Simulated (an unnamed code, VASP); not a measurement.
# Cross-check of Al20Se between VASP and the unnamed code, part 2 of 3

Aim: how closely do two programs agree when they are given the same cell, functional and k mesh? Of the first pair: The cell is taken from a series of runs on this material, whose earlier steps may have relaxed, scaled, displaced or heated it; both programs get it as it stands.

VASP 6.6.1 and the unnamed code.

So far: Starting point; the unnamed code: single point, PBE, pair 1.

### Step 3. VASP: single point, PBE, pair 1

Level of this step: PBE; plane waves and PAW (Se, Al) (VASP).

The same cell, functional, mesh and smearing now go to VASP, with its own data sets.

Lines of VASP's logs that name or quote its potential files are left out.

INCAR reads:

```
SYSTEM = Al20Se
PREC = Accurate
ENCUT = 400
EDIFF = 1E-06
NELM = 120
ISMEAR = -1
SIGMA = 0.05
LREAL = .FALSE.
ALGO = Normal
GGA = PE
NBANDS = 54
LORBIT = 11
LWAVE = .FALSE.
LCHARG = .FALSE.
ISIF = 2
LDIPOL = .TRUE.
IDIPOL = 3
DIPOL = 0.5 0.5 0.464
LVHAR = .TRUE.
LASPH = .TRUE.
GGA_COMPAT = .FALSE.
NELMDL = -8
KPAR = 4
```

POSCAR reads:

```
Al20Se
1.0
    5.7134227920      0.0000000000      0.0000000000
    0.0000000000      5.7134227920      0.0000000000
    0.0000000000      0.0000000000     25.4300000000
Se Al
1 20
Direct
    0.2478417124      0.0000000000      0.6872638886
    0.9864422353      0.0000000000      0.6134278352
    0.5106819600      0.0000000000      0.6134861980
    0.9964954550      0.5000000000      0.6134024736
    0.5060146044      0.5000000000      0.6133461046
    0.2500518668      0.2463892097      0.5338502922
    0.7502919894      0.2527622610      0.5323125422
    0.2500518668      0.7536107903      0.5338502922
    0.7502919894      0.7472377390      0.5323125422
    0.0000000000      0.0000000000      0.4537947310
    0.5000000000      0.0000000000      0.4537947310
    0.0000000000      0.5000000000      0.4537947310
    0.5000000000      0.5000000000      0.4537947310
    0.2500000000      0.2500000000      0.3743609910
    0.7500000000      0.2500000000      0.3743609910
    0.2500000000      0.7500000000      0.3743609910
    0.7500000000      0.7500000000      0.3743609910
    0.0000000000      0.0000000000      0.2949272510
    0.5000000000      0.0000000000      0.2949272510
    0.0000000000      0.5000000000      0.2949272510
    0.5000000000      0.5000000000      0.2949272510
```

KPOINTS reads:

```
Automatic mesh
0
Gamma
8 8 1
0 0 0
```

PAW data sets: Se and Al (PBE family, release 64).

Command:

```bash
> mpirun -np 4 vasp_std
```

Numbers of over 12 decimals in the logs are rounded to 6 here.

The program printed:

```text
[banner, memory and clock lines left out]
running    4 mpi-ranks, on    1 nodes
 distrk:  each k-point on    1 cores,    4 groups
 distr:  one band on    1 cores,    1 groups

 POSCAR found type information on POSCAR SeAl
 POSCAR found :  2 types and      21 ions
|                                                                             |
|               ----> ADVICE to this user running VASP <----                  |
|                                                                             |
|     You have a (more or less) 'large supercell' and for larger cells it     |
|     might be more efficient to use real-space projection operators.         |
|     Therefore, try LREAL= Auto in the INCAR file.                           |
|     Mind: For very accurate calculation, you might also keep the            |
|     reciprocal projection scheme (i.e. LREAL=.FALSE.).                      |
|                                                                             |

 LDA part: xc-table for (Slater+PW92), standard interpolation
 POSCAR, INCAR and KPOINTS ok, starting setup
 FFT: planning ... GRIDC
 FFT: planning ... GRID_SOFT
 FFT: planning ... GRID
 WAVECAR not read
 entering main loop
       N       E                     dE             d eps       ncg     rms          rms(c)
DAV:   1     0.188016506478E+03    0.18802E+03   -0.18020E+04  2708   0.729E+02
DAV:   2    -0.601932014314E+02   -0.24821E+03   -0.23347E+03  3700   0.142E+02
DAV:   3    -0.776316343854E+02   -0.17438E+02   -0.16708E+02  3248   0.347E+01
DAV:   4    -0.784414426345E+02   -0.80981E+00   -0.80656E+00  3666   0.894E+00
DAV:   5    -0.785024459267E+02   -0.61003E-01   -0.60993E-01  4042   0.240E+00
DAV:   6    -0.785048008804E+02   -0.23550E-02   -0.23548E-02  4408   0.446E-01
DAV:   7    -0.785048936106E+02   -0.92730E-04   -0.92730E-04  4070   0.786E-02
DAV:   8    -0.785048998142E+02   -0.62037E-05   -0.62036E-05  4306   0.169E-02    0.714E+00
DAV:   9    -0.765986690276E+02    0.19062E+01   -0.56077E+00  2800   0.792E+00    0.432E+00
DAV:  10    -0.769153839002E+02   -0.31671E+00   -0.31238E+00  3022   0.775E+00    0.336E+00
DAV:  11    -0.768122234950E+02    0.10316E+00   -0.35939E+00  3586   0.978E+00    0.298E+00
DAV:  12    -0.758908141142E+02    0.92141E+00   -0.12898E+00  3486   0.535E+00    0.691E-01
DAV:  13    -0.759049825683E+02   -0.14168E-01   -0.32174E-01  3250   0.162E+00    0.547E-01
DAV:  14    -0.759029140567E+02    0.20685E-02   -0.22577E-02  3722   0.459E-01    0.420E-01
[...]
DAV:  25    -0.758990740530E+02   -0.12856E-04   -0.18312E-06  2880   0.416E-03    0.274E-03
DAV:  26    -0.758991025325E+02   -0.28480E-04   -0.14159E-06  2586   0.308E-03    0.206E-03
DAV:  27    -0.758991438062E+02   -0.41274E-04   -0.27945E-06  2622   0.343E-03    0.917E-04
DAV:  28    -0.758991510442E+02   -0.72380E-05   -0.29202E-07  2390   0.160E-03    0.875E-04
DAV:  29    -0.758991559473E+02   -0.49031E-05   -0.20768E-07  2196   0.115E-03    0.611E-04
DAV:  30    -0.758991587920E+02   -0.28447E-05   -0.13994E-07  2232   0.870E-04    0.454E-04
DAV:  31    -0.758991603290E+02   -0.15370E-05   -0.88650E-08  2184   0.772E-04    0.223E-04
DAV:  32    -0.758991606867E+02   -0.35769E-06   -0.30703E-08  2112   0.553E-04
   1 F= -.75899161E+02 E0= -.75861526E+02  d E =-.752693E-01
```

Parts of OUTCAR (step 3):

```text
ion  position               nearest neighbor table
   1  0.248  0.000  0.687-   2 2.40   3 2.40
   2  0.986  0.000  0.613-   1 2.40   3 2.72   7 2.86   9 2.86   4 2.86   4 2.86   6 2.89   8 2.89
                             3 3.00
   3  0.511  0.000  0.613-   1 2.40   2 2.72   5 2.86   5 2.86   9 2.87   7 2.87   6 2.88   8 2.88
                             2 3.00
   4  0.996  0.500  0.613-   5 2.80   2 2.86   2 2.86   9 2.87   7 2.87   6 2.88   8 2.88   5 2.91

  LATTYP: Found a simple tetragonal cell.
 ALAT       =     5.7134227920
 C/A-ratio  =     4.4509221400

 Subroutine GETGRP returns: Found  2 space group operations
 (whereof  2 operations were pure point group operations)

The static configuration has the point symmetry C_1h.

 Found     25 irreducible k-points:

   k-points           NKPTS =     25   k-points in BZ     NKDIM =     25   number of bands    NBANDS=     54

   dimension x,y,z NGX =    40 NGY =   40 NGZ =  168
   dimension x,y,z NGXF=    80 NGYF=   80 NGZF=  336

   ENCUT  =  400.0 eV  29.40 Ry    5.42 a.u.   9.32  9.32 41.47*2*pi/ulx,y,z

   NELECT =      66.0000    total number of electrons

 k-points in reciprocal lattice and weights: Automatic mesh
   0.00000000  0.00000000  0.00000000       0.016
   0.12500000  0.00000000  0.00000000       0.031
   0.00000000  0.12500000  0.00000000       0.031
   0.25000000  0.00000000  0.00000000       0.031
   0.00000000  0.25000000  0.00000000       0.031
   0.37500000  0.00000000  0.00000000       0.031
   0.00000000  0.37500000  0.00000000       0.031
   0.50000000  0.00000000  0.00000000       0.016
   0.00000000  0.50000000  0.00000000       0.016
[...]
-0.37500000  0.50000000  0.00000000       0.031
   0.50000000  0.50000000  0.00000000       0.016

 dipolmoment           0.000000      0.000000      0.095572 electrons x Angstroem

 average (electrostatic) potential at core
       1 -57.4136       2 -79.9935       3 -79.9918       4 -79.9528       5 -79.9471
       6 -79.9338       7 -79.9604       8 -79.9338       9 -79.9604      10 -79.8860
      11 -79.8869      12 -79.8744      13 -79.8739      14 -79.9268      15 -79.9175
      16 -79.9268      17 -79.9175      18 -79.9035      19 -79.9026      20 -79.9244
      21 -79.9245

 E-fermi :   0.7236

 k-point     1 :       0.0000    0.0000    0.0000
  band No.  band energies     occupation
    ...
     32      -0.2997      2.00000
     33       0.1752      1.99997
     34       0.3059      1.99953
     35       0.4266      1.99475
     36       0.6372      1.69827
     37       1.0144      0.00595
     38       1.1938      0.00016
     39       1.6064      0.00000
     40       1.6870      0.00000
     41       1.9435      0.00000
    ...

 k-point     2 :       0.1250    0.0000    0.0000
  band No.  band energies     occupation
    ...
     31      -0.1150      2.00000
     32       0.0295      2.00000
     33       0.1711      1.99997
     34       0.2184      1.99992
     35       0.5655      1.91871
     36       0.8462      0.15879
     37       1.1954      0.00016
     38       1.2299      0.00008
     39       1.7058      0.00000
     40       1.7266      0.00000
    ...

 k-point     3 :       0.0000    0.1250    0.0000
  band No.  band energies     occupation
    ...
     31      -0.1080      2.00000
     32       0.0776      2.00000
     33       0.1185      1.99999
     34       0.2442      1.99986
     35       0.6888      1.33517
     36       0.8218      0.24606
     37       1.2193      0.00010
     38       1.2243      0.00009
     39       1.6349      0.00000
     40       1.7190      0.00000
    ...

  Total       -6.4430224     -4.6282134      2.3025438      0.0000000      0.0000000      0.0109382
  in kB      -12.4354394     -8.9327437      4.4440547      0.0000000      0.0000000      0.0211115
  external PRESSURE =      -5.6413762 kB  Pullay stress =       0.0000000 kB

  energy-cutoff  :      400.00
  volume of cell :      830.12
      direct lattice vectors                 reciprocal lattice vectors
     5.713422792  0.000000000  0.000000000     0.175026431  0.000000000  0.000000000
     0.000000000  5.713422792  0.000000000     0.000000000  0.175026431  0.000000000
     0.000000000  0.000000000 25.430000000     0.000000000  0.000000000  0.039323634

 POSITION                                       TOTAL-FORCE (eV/Angst)
 -----------------------------------------------------------------------------------
      1.41602      0.00000     17.47712         0.005715      0.000000      0.030539
      5.63596      0.00000     15.59947         0.035638      0.000000     -0.000013
      2.91774      0.00000     15.60095        -0.038159      0.000000      0.009551
      5.69340      2.85671     15.59882         0.002974      0.000000     -0.011773
      2.89108      2.85671     15.59739        -0.006342      0.000000     -0.013946
      1.42865      1.40773     13.57581         0.004235     -0.005671      0.077209
      4.28674      1.44414     13.53671        -0.004665      0.061995      0.066441
      1.42865      4.30570     13.57581         0.004235      0.005671      0.077209
      4.28674      4.26929     13.53671        -0.004665     -0.061995      0.066441
      0.00000      0.00000     11.54000         0.098551      0.000000      0.000613
      2.85671      0.00000     11.54000        -0.094907      0.000000      0.002711
      0.00000      2.85671     11.54000        -0.015264      0.000000      0.004850
      2.85671      2.85671     11.54000         0.013916      0.000000      0.004819
      1.42836      1.42836      9.52000         0.000165     -0.036004      0.045263
      4.28507      1.42836      9.52000        -0.000871      0.023302      0.053358
      1.42836      4.28507      9.52000         0.000165      0.036004      0.045263
      4.28507      4.28507      9.52000        -0.000871     -0.023302      0.053358
      0.00000      0.00000      7.50000        -0.072937      0.000000     -0.136058
      2.85671      0.00000      7.50000         0.073156      0.000000     -0.135853
      0.00000      2.85671      7.50000         0.012628      0.000000     -0.120396
      2.85671      2.85671      7.50000        -0.012697      0.000000     -0.119584
 -----------------------------------------------------------------------------------
    total drift:                               -0.000009     -0.000000     -0.000092

  FREE ENERGIE OF THE ION-ELECTRON SYSTEM (eV)
  ---------------------------------------------------
  free  energy   TOTEN  =       -75.8991606867 eV

  energy  without entropy=      -75.8238913982  energy(sigma->0) =      -75.86152604

 vacuum level on the upper side and lower side of the slab         5.564         5.034

 total charge
# of ion       s       p       d       tot
------------------------------------------
    1        1.476   2.329   0.026   3.832
    2        0.421   0.342   0.000   0.763
    3        0.421   0.342   0.000   0.763
    4        0.478   0.285   0.000   0.763
    5        0.478   0.286   0.000   0.764
    6        0.425   0.339   0.000   0.765
    7        0.432   0.334   0.000   0.766
    8        0.425   0.339   0.000   0.765
    9        0.432   0.334   0.000   0.766
   10        0.431   0.339   0.000   0.770
   11        0.431   0.339   0.000   0.770
   12        0.431   0.339   0.000   0.770
   13        0.431   0.339   0.000   0.770
   14        0.427   0.341   0.000   0.768
   15        0.427   0.341   0.000   0.769
   16        0.427   0.341   0.000   0.768
   17        0.427   0.341   0.000   0.769
   18        0.468   0.295   0.000   0.763
   19        0.468   0.295   0.000   0.763
   20        0.467   0.295   0.000   0.762
   21        0.467   0.295   0.000   0.762
--------------------------------------------------
tot         10.293   8.832   0.026  19.151

[... 3 further parts left out ...]
```

### Step 4. Differences

Known differences besides the potentials themselves: the data sets hold 76 valence electrons in the unnamed code (on its default PAW (the set named soft_2) files) and 66 in VASP; the cutoff is 420 eV in the unnamed code and 400 eV in VASP. Total energies have different zeros and are not compared.

Both answers:

```
                                   quantity  unnamed  VASP  difference
 work function, lower of the two faces (eV)    4.31  4.31        0.00
work function, higher of the two faces (eV)    4.84  4.84        0.00
```

Forces on 10 of the 21 atoms, those with the largest forces and the largest differences (eV/Å; atoms numbered as in POSCAR):

```
atom        unnamed x, y, z           VASP x, y, z
 Se1    0.006, 0.000, 0.021    0.006, 0.000, 0.031
 Al2    0.041, 0.000, 0.005    0.036, 0.000, 0.000
 Al3   -0.044, 0.000, 0.015   -0.038, 0.000, 0.010
 Al7   -0.005, 0.062, 0.067   -0.005, 0.062, 0.066
Al10    0.099, 0.000, 0.001    0.099, 0.000, 0.001
Al11   -0.095, 0.000, 0.003   -0.095, 0.000, 0.003
Al18  -0.073, 0.000, -0.137  -0.073, 0.000, -0.136
Al19   0.073, 0.000, -0.137   0.073, 0.000, -0.136
Al20   0.013, 0.000, -0.121   0.013, 0.000, -0.120
Al21  -0.013, 0.000, -0.120  -0.013, 0.000, -0.120
```

The forces differ by 1.9 meV/Å r.m.s., which is 4.0 % of the r.m.s. force of 0.048 eV/Å (both taken over all components). Where the cell holds vacuum, a pressure given here is an average over it and none of the material.

### Step 5. The unnamed code: relaxation, PBE

The two programs are compared at the cell with which this relaxation starts, whose forces are those of its first step.

The structure compared here is the start of the unnamed-code relaxation; VASP solves that cell, so the two are compared at the walk's first step.

input.yaml reads:

```yaml
crystal:
  lattice:
    - [5.713422792, 0.0, 0.0]
    - [0.0, 5.713422792, 0.0]
    - [0.0, 0.0, 25.43]
  atoms:
    - { symbol: Se, position: [0.001749063, 0.0, 0.705072749] }
    - { symbol: Al, position: [0.0, 0.0, 0.61266221] }
    - { symbol: Al, position: [0.5, 0.0, 0.61266221] }
    - { symbol: Al, position: [0.0, 0.5, 0.61266221] }
    - { symbol: Al, position: [0.5, 0.5, 0.61266221] }
    - { symbol: Al, position: [0.25, 0.25, 0.53322847] }
    - { symbol: Al, position: [0.75, 0.25, 0.53322847] }
    - { symbol: Al, position: [0.25, 0.75, 0.53322847] }
    - { symbol: Al, position: [0.75, 0.75, 0.53322847] }
    - { symbol: Al, position: [0.0, 0.0, 0.453794731] }
    - { symbol: Al, position: [0.5, 0.0, 0.453794731] }
    - { symbol: Al, position: [0.0, 0.5, 0.453794731] }
    - { symbol: Al, position: [0.5, 0.5, 0.453794731] }
    - { symbol: Al, position: [0.25, 0.25, 0.374360991] }
    - { symbol: Al, position: [0.75, 0.25, 0.374360991] }
    - { symbol: Al, position: [0.25, 0.75, 0.374360991] }
    - { symbol: Al, position: [0.75, 0.75, 0.374360991] }
    - { symbol: Al, position: [0.0, 0.0, 0.294927251] }
    - { symbol: Al, position: [0.5, 0.0, 0.294927251] }
    - { symbol: Al, position: [0.0, 0.5, 0.294927251] }
    - { symbol: Al, position: [0.5, 0.5, 0.294927251] }
kpoints:
  mp_grid: { grid: [6, 6, 1] }
scf:
  occupations: { method: fermi_dirac, width: 0.05 }
  n_extra_bands: 16
hamiltonian:
  xc: pbe
  pseudopotentials: { kind: paw }
output:
  forces: true
  write_potential: true
  volumetric_format: []
efield:
  axis: 3
  dipole_correction: true
relax:
  f_tol: 0.03
  max_steps: 45
  constraints: [{ sites: [9, 10, 11, 12, 13, 14, 15, 16, 17, 18, 19, 20] }]
```

Command:

```bash
> dft run input.yaml --threads 4 --pin off --max-ram 12288MiB --backend cpu --events-out ev --progress --plain --runs-dir out
```

The program printed:

```text
[...]
Crystal: 21 atoms, lattice volume = 830.117 Å³
Basis set: ecut = 420 eV, 16329 PW (Γ), exchange–correlation on 80×80×360 points (8 copies of the dense FFT grid, shifted against one another)
Bands: 54, of which v1, the nominal top of the filled ones, is band 38 counted from 1 (37 counted from 0)
Symmetry: 2 space group operations
[...]
- { symbol: Al, position: [0.750292, 0.252762, 0.532313] }
    - { symbol: Al, position: [0.250052, 0.753611, 0.533850] }
    - { symbol: Al, position: [0.750292, 0.747238, 0.532313] }
[...]
- { symbol: Al, position: [0.0, 0.0, 0.294927251] }
    - { symbol: Al, position: [0.500000, 0.0, 0.294927251] }
    - { symbol: Al, position: [0.0, 0.500000, 0.294927251] }
    - { symbol: Al, position: [0.500000, 0.500000, 0.294927251] }
[key lines of the parts left out:]
SCF converged after 3 iterations
Free energy (F): -16216.538679 eV
Fermi energy:    0.782378 eV
Dipole field:    D = -0.021196 V/Å  (p = -0.097237 e·Å, saw-weighted, corrected)
Work function:   Φ+ = 4.8630 eV   Φ− = 4.3240 eV
```

Elapsed: 3.6 min, on 4 threads of Arm Neoverse V1, shared host; peak memory 1.6 GiB.

(Continued in part 3 of 3.)

[Lines on the potential files, build, host, timing and source positions are cut from VASP's logs without a mark.]

[Logs are printed without paths, hosts, clocks, repeated set-up lines and the standing remarks that a program may print on its own settings, such as how far it seeks lower states.]

[Hosts, paths, dates, database ids (printed as entryN), source tags and the programs' standing remarks are cut or masked in the printed files.]

[VASP runs that did not converge can be left out without a line of their own.]
